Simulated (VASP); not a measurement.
A 71-atom supercell of ZnO (wurtzite) holds O vacancy in charge state +0. It is relaxed twice, with the total moment held at 0 and at 2 μB. Level of theory: PBE GGA, VASP's PBE PAW potentials (set 64) (plane waves; VASP). Settings: PREC = Normal, LREAL = Auto, ISYM = 0, EDIFF = 1E-5, 400 eV cut-off, 1×1×1 Γ-centred mesh, Gaussian smearing of 0.050 eV, potentials Zn O.

The supercell is sampled at Γ alone, which is coarse: total energies, pressure and levels can be off, energies of defects by several tenths of an eV.

Task: Which spin state lies lower, and by how much?

Result: The state with 0 μB lies lower, by 1.39 eV.

The cell is a supercell with a defect, built from ZnO (wurtzite).
